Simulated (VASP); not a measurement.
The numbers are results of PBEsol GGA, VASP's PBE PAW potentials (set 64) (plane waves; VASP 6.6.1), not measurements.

A VASP calculation is set up with these files.

**INCAR**
```
SYSTEM = Pr
PREC = Accurate
ENCUT = 400
EDIFF = 1E-7
NELM = 100
ALGO = Normal
LREAL = .FALSE.
LASPH = .TRUE.
ISMEAR = 0
SIGMA = 0.05
GGA = PS
LMAXMIX = 6
LWAVE = .FALSE.
LCHARG = .FALSE.
LORBIT = 11
ICHARG = 11
```

File KPOINTS:
```
k-points along high-symmetry lines
15
Line-mode
Reciprocal
  0.000000   0.000000   0.000000 ! GAMMA
  0.500000  -0.500000   0.500000 ! H

  0.500000  -0.500000   0.500000 ! H
  0.000000   0.000000   0.500000 ! N

  0.000000   0.000000   0.500000 ! N
  0.000000   0.000000   0.000000 ! GAMMA

  0.000000   0.000000   0.000000 ! GAMMA
  0.250000   0.250000   0.250000 ! P

  0.250000   0.250000   0.250000 ! P
  0.500000  -0.500000   0.500000 ! H

  0.250000   0.250000   0.250000 ! P
  0.000000   0.000000   0.500000 ! N
```

POSCAR:
```
Pr
1
   -2.0416364461     2.0416364461     2.0416364461
    2.0416364461    -2.0416364461     2.0416364461
    2.0416364461     2.0416364461    -2.0416364461
Pr
1
Direct
  0.0000000000   0.0000000000   0.0000000000
```

POTCAR, in this order: Pr_3 (PBE.64 set). Program: vasp_std. Read from the step before: CHGCAR.

Output

### OUTCAR
```
 ion  position               nearest neighbor table
   1  0.000  0.000  0.000-
  LATTYP: Found a body centered cubic cell.
 ALAT       =     4.0832728922
 Subroutine PRICEL returns:
 Original cell was already a primitive cell.
 Subroutine GETGRP returns: Found 48 space group operations
The static configuration has the point symmetry O_h .
The dynamic configuration has the point symmetry O_h .
 Subroutine INISYM returns: Found 48 space group operations
   k-points           NKPTS =     90   k-points in BZ     NKDIM =     90   number of bands    NBANDS=      9
   number of dos      NEDOS =    301   number of ions     NIONS =      1
   total plane-waves  NPLWV =  13824
   dimension x,y,z NGX =    24 NGY =   24 NGZ =   24
   dimension x,y,z NGXF=    48 NGYF=   48 NGZF=   48
   ions per type =               1
   PREC   = accura    normal or accurate (medium, high low for compatibility)
   ISTART =      0    job   : 0-new  1-cont  2-samecut
   ICHARG =     11    charge: 1-file 2-atom 10-const
   ISPIN  =      1    spin polarized calculation?
   LNONCOLLINEAR =      F non collinear calculations
   LSORBIT =      F    spin-orbit coupling
   INIWAV =      1    electr: 0-lowe 1-rand  2-diag
   ENCUT  =  400.0 eV  29.40 Ry    5.42 a.u.   5.77  5.77  5.77*2*pi/ulx,y,z
   NELM   =    100;   NELMIN=  2; NELMDL= -5     # of ELM steps
   EDIFF  = 0.1E-06   stopping-criterion for ELM
   LREAL  =      F    real-space projection
   NLSPLINE    = F    spline interpolate recip. space projectors
   LMAXMIX     =    6 max onsite mixed and CHGCAR
   VOSKOWN=      0    Vosko Wilk Nusair interpolation
   EDIFFG = 0.1E-05   stopping-criterion for IOM
   NSW    =      0    number of steps for IOM
   NBLOCK =      1;   KBLOCK =      1    inner block; outer block
   IBRION =     -1    ionic relax: 0-MD 1-quasi-New 2-CG
   NFREE  =      0    steps in history (QN), initial steepest desc. (CG)
   ISIF   =      2    stress and relaxation
   ISYM   =      2    0-nonsym 1-usesym 2-fastsym
   TEIN   =    0.0    initial temperature
   TEBEG  =    0.0;   TEEND  =   0.0 temperature during run
   SMASS  =  -3.00    Nose mass-parameter (am)
...
```

### OSZICAR
```
       N       E                     dE             d eps       ncg     rms          rms(c)
DAV:   1     0.513196786564E+02    0.51320E+02   -0.47610E+03  1628   0.873E+02
DAV:   2    -0.445358348896E+01   -0.55773E+02   -0.54781E+02  1746   0.199E+02
DAV:   3    -0.589497782169E+01   -0.14414E+01   -0.14057E+01  2374   0.290E+01
DAV:   4    -0.592782048219E+01   -0.32843E-01   -0.32812E-01  2159   0.380E+00
DAV:   5    -0.592851541270E+01   -0.69493E-03   -0.69469E-03  2413   0.334E-01
DAV:   6    -0.592852177425E+01   -0.63616E-05   -0.63618E-05  2202   0.291E-02
DAV:   7    -0.592852190797E+01   -0.13372E-06   -0.13354E-06  2268   0.259E-03
DAV:   8    -0.592852190832E+01   -0.35072E-09   -0.55258E-09  1818   0.218E-04
   1 F= -.59285219E+01 E0= -.59273224E+01  d E =-.239909E-02
```

**OUTCAR**
```
 val. band max:        3.6978865339   @ k =   0.1429   0.1429   0.1429

 cond. band min:       3.7225448107   @ k =   0.2143   0.2143   0.2143



 k-point     1 :       0.0000    0.0000    0.0000
  band No.  band energies     occupation
      1     -32.5719      2.00000
      2     -13.8588      2.00000
      3     -13.8588      2.00000
      4     -13.8588      2.00000
      5      -0.0481      2.00000
      6       5.1548      0.00000
      7       5.1548      0.00000
      8       5.1548      0.00000
      9       7.5193      0.00000

 k-point     2 :       0.0357   -0.0357    0.0357
  band No.  band energies     occupation
      1     -32.5674      2.00000
      2     -13.8855      2.00000
      3     -13.8697      2.00000
      4     -13.8697      2.00000
      5       0.0371      2.00000
      6       5.1389      0.00000
      7       5.1389      0.00000
      8       5.1931      0.00000
      9       7.3352      0.00000

 k-point     3 :       0.0714   -0.0714    0.0714
  band No.  band energies     occupation
      1     -32.5542      2.00000
      2     -13.9611      2.00000
      3     -13.9020      2.00000
      4     -13.9020      2.00000
      5       0.2848      2.00000
      6       5.1022      0.00000
      7       5.1022      0.00000
      8       5.3075      0.00000
      9       6.8591      0.00000

 k-point     4 :       0.1071   -0.1071    0.1071
  band No.  band energies     occupation
      1     -32.5332      2.00000
      2     -14.0739      2.00000
      3     -13.9540      2.00000
      4     -13.9540      2.00000
      5       0.6722      2.00000
      6       5.0716      0.00000
      7       5.0716      0.00000
      8       5.4968      0.00000
      9       6.2312      0.00000

 k-point     5 :       0.1429   -0.1429    0.1429
  band No.  band energies     occupation
      1     -32.5058      2.00000
      2     -14.2079      2.00000
      3     -14.0235      2.00000
      4     -14.0235      2.00000
...
```

The 4f electrons are frozen in the core of the lanthanide potential, so 4f levels and their magnetism are missing. The result is a metal: the "val. band max" and "cond. band min" lines only give sampled levels on either side of this step's Fermi level, not the edges of a gap. That Fermi level and the occupations come from filling the k-points on the path alone, so the metal's true Fermi level must be taken from the step before, on a regular mesh. The density is held fixed in this step, so its total energy and stress have no physical meaning.

The structure was generated: Pr was put into the bcc type (Im-3m), which need not be its known phase. It was relaxed first.
